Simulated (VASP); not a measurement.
All values below come from PBEsol GGA, VASP's PBE PAW potentials (set 64) (plane waves; VASP 6.6.1).

VASP ran on this input.

**INCAR**
```
# general
SYSTEM  = TaSi
PREC    = Accurate
ENCUT   = 530
LREAL   = .FALSE.   # projection in real space or not
LASPH   = .TRUE.   # aspherical one-centre terms

# electronic loop
EDIFF   = 1E-7   # SCF stop (eV)
NELM    = 100   # most electronic steps
ALGO    = Normal
LMAXMIX = 6

# smearing
ISMEAR  = 1   # Methfessel-Paxton
SIGMA   = 0.1   # width (eV)

# functional
GGA     = PS   # PBEsol

# ions
IBRION  = 6   # finite differences
NSW     = 1
ISIF    = 3   # with IBRION = 6: also strains the cell, for elastic constants
POTIM   = 0.015   # step
NFREE   = 2

# output
LWAVE   = .FALSE.
LCHARG  = .FALSE.
```

KPOINTS:
```
Automatic mesh
0
Gamma
13 13 8
0 0 0
```

File POSCAR:
```
TaSi
1.0
  3.0089121834   0.0000000789   0.0000000000
 -1.5044564551   2.6057946619   0.0000000000
  0.0000000000   0.0000000000   3.9979701514
Ta Si
1 1
Direct
  0.0000000000   0.0000000000   0.0000000000
  0.6666670000   0.3333330000   0.5000000000
```

POTCAR, in this order: Ta_pv Si (PBE.64 set). Program: vasp_std.

Output

**OUTCAR**
```
 ion  position               nearest neighbor table
   1  0.000  0.000  0.000-   2 2.65   2 2.65   2 2.65   2 2.65   2 2.65   2 2.65
   2  0.667  0.333  0.500-   1 2.65   1 2.65   1 2.65   1 2.65   1 2.65   1 2.65
  LATTYP: Found a hexagonal cell.
 ALAT       =     3.0089121834
 C/A-ratio  =     1.3287094829
 Subroutine PRICEL returns:
 Original cell was already a primitive cell.
 Subroutine GETGRP returns: Found 12 space group operations
The static configuration has the point symmetry D_3h.
The dynamic configuration has the point symmetry D_3h.
 Subroutine INISYM returns: Found 12 space group operations
 Subroutine IBZKPT returns following result:
 Found    105 irreducible k-points:

 Following reciprocal coordinates:
            Coordinates               Weight
  0.000000  0.000000  0.000000      1.000000
  0.076923  0.000000  0.000000      6.000000
  0.153846  0.000000  0.000000      6.000000
  0.230769  0.000000  0.000000      6.000000
  0.307692  0.000000  0.000000      6.000000
  0.384615 -0.000000  0.000000      6.000000
  0.461538  0.000000  0.000000      6.000000
  0.076923  0.076923  0.000000      6.000000
...
```

### OSZICAR
```
...
  12 F= -.18978203E+02 E0= -.18978063E+02  d E =-.420615E-03
       N       E                     dE             d eps       ncg     rms          rms(c)
DAV:   1    -0.190155414894E+02   -0.37339E-01   -0.10314E+00  8749   0.890E+00    0.104E+00
DAV:   2    -0.189873591906E+02    0.28182E-01   -0.24240E-02  9999   0.168E+00    0.524E-01
DAV:   3    -0.189781306508E+02    0.92285E-02   -0.18251E-02 10991   0.133E+00    0.173E-01
DAV:   4    -0.189782031370E+02   -0.72486E-04   -0.86841E-04  9343   0.322E-01    0.152E-01
DAV:   5    -0.189782037478E+02   -0.61079E-06   -0.11678E-05 10845   0.413E-02    0.256E-02
DAV:   6    -0.189782027245E+02    0.10233E-05   -0.23188E-06 10065   0.172E-02    0.191E-02
DAV:   7    -0.189782027800E+02   -0.55513E-07   -0.15196E-07  6219   0.447E-03
  13 F= -.18978203E+02 E0= -.18978062E+02  d E =-.420857E-03
       N       E                     dE             d eps       ncg     rms          rms(c)
DAV:   1    -0.189940176773E+02   -0.15815E-01   -0.11939E+00  9368   0.119E+01    0.408E-01
DAV:   2    -0.189901305388E+02    0.38871E-02   -0.57522E-02 10198   0.260E+00    0.250E-01
DAV:   3    -0.189836751333E+02    0.64554E-02   -0.27543E-03 12981   0.546E-01    0.969E-02
DAV:   4    -0.189809514313E+02    0.27237E-02   -0.11808E-03 12739   0.347E-01    0.146E-02
DAV:   5    -0.189809099726E+02    0.41459E-04   -0.60596E-05 10942   0.854E-02    0.464E-03
DAV:   6    -0.189808940619E+02    0.15911E-04   -0.89723E-07 11795   0.981E-03    0.127E-03
DAV:   7    -0.189808907746E+02    0.32873E-05   -0.13101E-07  7034   0.446E-03    0.195E-04
DAV:   8    -0.189808901373E+02    0.63731E-06   -0.13651E-08  5662   0.127E-03    0.879E-05
DAV:   9    -0.189808900538E+02    0.83501E-07   -0.13507E-09  5362   0.435E-04
  14 F= -.18980890E+02 E0= -.18980735E+02  d E =-.465104E-03
       N       E                     dE             d eps       ncg     rms          rms(c)
DAV:   1    -0.189736027785E+02    0.72874E-02   -0.16511E+00  9449   0.127E+01    0.224E-01
DAV:   2    -0.189809782883E+02   -0.73755E-02   -0.91227E-02  9587   0.304E+00    0.110E-01
DAV:   3    -0.189809254143E+02    0.52874E-04   -0.62906E-04 11476   0.240E-01    0.602E-02
DAV:   4    -0.189808901425E+02    0.35272E-04   -0.60336E-05 10850   0.716E-02    0.766E-03
DAV:   5    -0.189808898773E+02    0.26519E-06   -0.21877E-06 11470   0.172E-02    0.327E-03
DAV:   6    -0.189808898164E+02    0.60929E-07   -0.35323E-07 10837   0.625E-03
  15 F= -.18980890E+02 E0= -.18980735E+02  d E =-.465023E-03
       N       E                     dE             d eps       ncg     rms          rms(c)
DAV:   1    -0.189692280567E+02    0.11662E-01   -0.16619E+00  3234   0.146E+01    0.171E-01
DAV:   2    -0.189789062143E+02   -0.96782E-02   -0.99411E-02  3261   0.355E+00    0.783E-02
DAV:   3    -0.189791058421E+02   -0.19963E-03   -0.76213E-04  4261   0.299E-01    0.452E-02
DAV:   4    -0.189794259934E+02   -0.32015E-03   -0.14855E-04  3655   0.119E-01    0.145E-02
DAV:   5    -0.189795930296E+02   -0.16704E-03   -0.29183E-05  3912   0.547E-02    0.582E-03
DAV:   6    -0.189796454632E+02   -0.52434E-04   -0.21708E-06  3780   0.157E-02    0.266E-03
DAV:   7    -0.189796675757E+02   -0.22112E-04   -0.28071E-07  3583   0.535E-03    0.609E-04
DAV:   8    -0.189796717628E+02   -0.41871E-05   -0.24577E-08  1920   0.158E-03    0.176E-04
DAV:   9    -0.189796724048E+02   -0.64206E-06   -0.25784E-09  1830   0.578E-04    0.663E-05
DAV:  10    -0.189796726223E+02   -0.21746E-06   -0.42881E-10  1782   0.232E-04    0.375E-05
DAV:  11    -0.189796728994E+02   -0.27712E-06   -0.11167E-10  1734   0.110E-04    0.653E-06
DAV:  12    -0.189796729113E+02   -0.11878E-07   -0.26074E-11  1710   0.520E-05
  16 F= -.18979673E+02 E0= -.18979504E+02  d E =-.505918E-03
       N       E                     dE             d eps       ncg     rms          rms(c)
DAV:   1    -0.189667122576E+02    0.12961E-01   -0.23766E+00  3395   0.147E+01    0.264E-01
DAV:   2    -0.189798746767E+02   -0.13162E-01   -0.14791E-01  3389   0.360E+00    0.104E-01
DAV:   3    -0.189796993690E+02    0.17531E-03   -0.13366E-03  4031   0.372E-01    0.518E-02
DAV:   4    -0.189796751128E+02    0.24256E-04   -0.15846E-04  3746   0.924E-02    0.193E-02
DAV:   5    -0.189796729333E+02    0.21794E-05   -0.21467E-05  3699   0.413E-02    0.861E-03
DAV:   6    -0.189796728890E+02    0.44362E-07   -0.85457E-07  3908   0.939E-03
  17 F= -.18979673E+02 E0= -.18979504E+02  d E =-.505959E-03
       N       E                     dE             d eps       ncg     rms          rms(c)
DAV:   1    -0.189760308421E+02    0.36421E-02   -0.87626E-01  9419   0.105E+01    0.103E-01
DAV:   2    -0.189810445690E+02   -0.50137E-02   -0.52538E-02  9683   0.254E+00    0.587E-02
DAV:   3    -0.189809102297E+02    0.13434E-03   -0.49516E-04 12129   0.228E-01    0.127E-02
DAV:   4    -0.189808953762E+02    0.14854E-04   -0.46986E-05 10516   0.530E-02    0.567E-03
DAV:   5    -0.189808898350E+02    0.55412E-05   -0.80463E-06 11462   0.225E-02    0.131E-03
DAV:   6    -0.189808894094E+02    0.42562E-06   -0.12344E-06 10846   0.842E-03    0.810E-04
DAV:   7    -0.189808890847E+02    0.32465E-06   -0.32406E-07 10441   0.522E-03    0.188E-04
DAV:   8    -0.189808890379E+02    0.46812E-07   -0.36418E-08  5431   0.183E-03
  18 F= -.18980889E+02 E0= -.18980734E+02  d E =-.465089E-03
       N       E                     dE             d eps       ncg     rms          rms(c)
DAV:   1    -0.189809740787E+02   -0.84994E-04   -0.84435E-02  9758   0.161E+00    0.135E-01
DAV:   2    -0.189809310836E+02    0.42995E-04   -0.12108E-03 11370   0.285E-01    0.705E-02
DAV:   3    -0.189808889873E+02    0.42096E-04   -0.13593E-04 10903   0.916E-02    0.147E-02
DAV:   4    -0.189808894721E+02   -0.48486E-06   -0.80360E-06 11220   0.264E-02    0.844E-03
DAV:   5    -0.189808892436E+02    0.22855E-06   -0.65256E-07 11047   0.844E-03    0.113E-03
DAV:   6    -0.189808892370E+02    0.65593E-08   -0.54433E-08  5971   0.227E-03
  19 F= -.18980889E+02 E0= -.18980734E+02  d E =-.465111E-03
       N       E                     dE             d eps       ncg     rms          rms(c)
DAV:   1    -0.189809841484E+02   -0.94905E-04   -0.10044E-01  3252   0.202E+00    0.113E-01
DAV:   2    -0.189805474291E+02    0.43672E-03   -0.33624E-03  4069   0.467E-01    0.522E-02
DAV:   3    -0.189801015312E+02    0.44590E-03   -0.13249E-04  3691   0.102E-01    0.223E-02
DAV:   4    -0.189798360092E+02    0.26552E-03   -0.16708E-05  4070   0.365E-02    0.777E-03
DAV:   5    -0.189797183352E+02    0.11767E-03   -0.16697E-06  3988   0.108E-02    0.182E-03
DAV:   6    -0.189796867514E+02    0.31584E-04   -0.15259E-07  2361   0.354E-03    0.441E-04
DAV:   7    -0.189796759572E+02    0.10794E-04   -0.31207E-08  1950   0.158E-03    0.194E-04
DAV:   8    -0.189796722685E+02    0.36887E-05   -0.59231E-09  1815   0.743E-04    0.461E-05
DAV:   9    -0.189796716241E+02    0.64435E-06   -0.11489E-09  1764   0.315E-04    0.274E-05
DAV:  10    -0.189796715417E+02    0.82471E-07   -0.25796E-10  1713   0.148E-04
  20 F= -.18979672E+02 E0= -.18979503E+02  d E =-.505917E-03
       N       E                     dE             d eps       ncg     rms          rms(c)
DAV:   1    -0.189803356977E+02   -0.66407E-03   -0.17423E-01  3285   0.237E+00    0.182E-01
DAV:   2    -0.189797846395E+02    0.55106E-03   -0.68715E-03  3755   0.676E-01    0.786E-02
DAV:   3    -0.189796782742E+02    0.10637E-03   -0.51463E-04  3544   0.191E-01    0.318E-02
DAV:   4    -0.189796728653E+02    0.54088E-05   -0.41468E-05  3819   0.650E-02    0.154E-02
DAV:   5    -0.189796717146E+02    0.11507E-05   -0.22237E-06  3757   0.144E-02    0.290E-03
DAV:   6    -0.189796716127E+02    0.10197E-06   -0.29583E-07  3546   0.383E-03    0.736E-04
DAV:   7    -0.189796716115E+02    0.11353E-08   -0.31996E-08  1761   0.147E-03
  21 F= -.18979672E+02 E0= -.18979503E+02  d E =-.505911E-03
```

OUTCAR:
```
------------------------ aborting loop because EDIFF is reached ----------------------------------------
  FORCE on cell =-STRESS in cart. coord.  units (eV):
  Direction    XX          YY          ZZ          XY          YZ          ZX
  --------------------------------------------------------------------------------------
  Total       -0.0054631     -0.0054631      0.0021773      0.0000000     -0.0000000      0.0000000
  in kB       -0.2792308     -0.2792309      0.1112863      0.0000000     -0.0000000      0.0000000
  external PRESSURE =      -0.1490585 kB  Pullay stress =       0.0000000 kB
  volume of cell :       31.35
      direct lattice vectors                 reciprocal lattice vectors
     3.008912183  0.000000079  0.000000000     0.332346019  0.191880090  0.000000000
    -1.504456455  2.605794662  0.000000000    -0.000000010  0.383760087  0.000000000
     0.000000000  0.000000000  3.997970151     0.000000000  0.000000000  0.250126930
 POSITION                                       TOTAL-FORCE (eV/Angst)
 -----------------------------------------------------------------------------------
      0.00000      0.00000      0.00000         0.000000      0.000000     -0.233283
      1.50446      0.86860      1.98399        -0.000000      0.000000      0.233283
 -----------------------------------------------------------------------------------
    total drift:                               -0.000052      0.000027      0.000067
  FREE ENERGIE OF THE ION-ELECTRON SYSTEM (eV)
  ---------------------------------------------------
  free  energy   TOTEN  =       -18.9796716115 eV

  energy  without entropy=      -18.9791657006  energy(sigma->0) =      -18.97950297

   1 f  =   12.504528 THz    78.568265 2PiTHz  417.106149 cm-1    51.714548 meV
             X         Y         Z           dx          dy          dz
      0.000000  0.000000  0.000000    -0.000000    0.000000   -0.366626
      1.504457  0.868597  1.998985     0.000000   -0.000000    0.930369

   2 f  =    6.898451 THz    43.344246 2PiTHz  230.107557 cm-1    28.529688 meV
             X         Y         Z           dx          dy          dz
      0.000000  0.000000  0.000000    -0.135271    0.340507   -0.000000
      1.504457  0.868597  1.998985     0.343523   -0.864725   -0.000000

   3 f  =    6.898450 THz    43.344239 2PiTHz  230.107519 cm-1    28.529683 meV
             X         Y         Z           dx          dy          dz
      0.000000  0.000000  0.000000     0.340507    0.135271   -0.000000
      1.504457  0.868597  1.998985    -0.864725   -0.343523   -0.000000

   4 f/i=    0.001057 THz     0.006643 2PiTHz    0.035265 cm-1     0.004372 meV
             X         Y         Z           dx          dy          dz
      0.000000  0.000000  0.000000    -0.000000   -0.000000   -0.930369
      1.504457  0.868597  1.998985    -0.000000   -0.000000   -0.366626

   5 f/i=    0.001150 THz     0.007226 2PiTHz    0.038362 cm-1     0.004756 meV
             X         Y         Z           dx          dy          dz
      0.000000  0.000000  0.000000    -0.865354   -0.341935    0.000000
      1.504457  0.868597  1.998985    -0.340755   -0.134645    0.000000

   6 f/i=    0.001150 THz     0.007226 2PiTHz    0.038362 cm-1     0.004756 meV
             X         Y         Z           dx          dy          dz
      0.000000  0.000000  0.000000     0.341935   -0.865354    0.000000
      1.504457  0.868597  1.998985     0.134645   -0.340755    0.000000

 ELASTIC MODULI CONTR FROM IONIC RELAXATION (kBar)
 Direction    XX          YY          ZZ          XY          YZ          ZX
 --------------------------------------------------------------------------------
 XX        -146.4122    146.4122     -0.0000      0.0000      0.0000      0.0000
 YY         146.4122   -146.4122      0.0000      0.0000     -0.0000      0.0000
 ZZ          -0.0000      0.0000     -0.0000      0.0000      0.0000      0.0000
 XY           0.0000      0.0000      0.0000   -146.4122     -0.0000     -0.0000
 YZ           0.0000     -0.0000      0.0000     -0.0000     -0.0000      0.0000
 ZX           0.0000      0.0000      0.0000     -0.0000      0.0000     -0.0000
 --------------------------------------------------------------------------------

 TOTAL ELASTIC MODULI (kBar)
 Direction    XX          YY          ZZ          XY          YZ          ZX
 --------------------------------------------------------------------------------
 XX        1407.3685   2260.2636   1835.5123     -0.0002      0.0000     -0.0000
 YY        2260.2636   1407.3691   1835.5128     -0.0002      0.0000      0.0000
 ZZ        1835.5123   1835.5128   3405.5183     -0.0002      0.0000     -0.0000
 XY          -0.0002     -0.0002     -0.0002   -426.4474     -0.0000      0.0000
 YZ           0.0000      0.0000      0.0000     -0.0000   1457.0672     -0.0002
 ZX           0.0000      0.0000     -0.0000     -0.0000     -0.0002   1457.0669
 --------------------------------------------------------------------------------
```
(Selected blocks of OUTCAR.)

Finite-difference elastic constants of metals are sensitive to mesh and smearing; shear constants can be off by tens of GPa.

The structure was generated: TaSi was put into the WC type (P-6m2), which need not be its known phase. It was relaxed first within its symmetry, which changed the volume by -12 %. The XY shear modulus is negative (-43 GPa), so at this mesh and smearing the cell is mechanically unstable: the elastic constants are those of a structure held by symmetry, not of a stable crystal. The electron count is odd and the run is not spin-polarised, which forces a metal.
